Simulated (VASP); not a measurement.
VASP ran on this input.

KPOINTS:
```
Automatic mesh
0
Gamma
6 6 6
0 0 0
```

**POSCAR**
```
CdSe
1
    0.0000000000     3.0954460000     3.0954460000
    3.0954460000     0.0000000000     3.0954460000
    3.0954460000     3.0954460000     0.0000000000
Cd Se
1 1
Direct
  0.0000000000   0.0000000000   0.0000000000
  0.7500000000   0.7500000000   0.7500000000
```

**INCAR**
```
SYSTEM = CdSe
PREC = Accurate; ENCUT = 300; LREAL = .False.
LASPH = .True.
EDIFF = 1E-6; NELM = 100; ALGO = Normal
LMAXMIX = 4
ISMEAR = 0; SIGMA = 0.01
GGA = PE; GGA_COMPAT = .False.
MAGMOM = 0.0 0.0 0.0 0.0 0.0 0.0
LSORBIT = .True.; LNONCOLLINEAR = .True.
ISIF = 2
LWAVE = .False.; LCHARG = .False.; LORBIT = 11
```

POTCAR, in this order: Cd Se (PBE.64 set). Program: vasp_ncl.

Q: Translate this PBE+SOC calculation to the unnamed code.

A: One equivalent input (not run):
Unnamed-code input:
```yaml
crystal:
  lattice:
    - [0.0000000, 3.0954460, 3.0954460]
    - [3.0954460, 0.0000000, 3.0954460]
    - [3.0954460, 3.0954460, 0.0000000]
  atoms:
    - { symbol: Cd, position: [0.0000000, 0.0000000, 0.0000000] }
    - { symbol: Se, position: [0.7500000, 0.7500000, 0.7500000] }
kpoints:
  mp_grid: { grid: [6, 6, 6] }
hamiltonian:
  xc: pbe
  pseudopotentials: { kind: paw }
magnetization: { noncollinear: true, spin_orbit: true }
scf:
  occupations: { method: gaussian, width: 0.01 }
  max_iter: 100
output: { forces: true, stress: true, eigenvalues: true }
```
Limits of the translation: each code has its own PAW files, so the cut-off isn't converted (ENCUT is set for VASP's; basis.ecutwfc is left out, and the unnamed code then takes the one that its files recommend); the unnamed code stops its SCF on the density residual and VASP on the energy change (EDIFF).

The structure comes from a computed database's CdSe entry; how it stands against other phases isn't given here. The cell was not relaxed at this level. The run is one of a series of settings (GGA_COMPAT = .FALSE., LNONCOLLINEAR = .TRUE., LSORBIT = .TRUE., MAGMOM = 0.0 0.0 0.0 0.0 0.0 0.0, program vasp_ncl against the base run), some of them coarse on purpose.
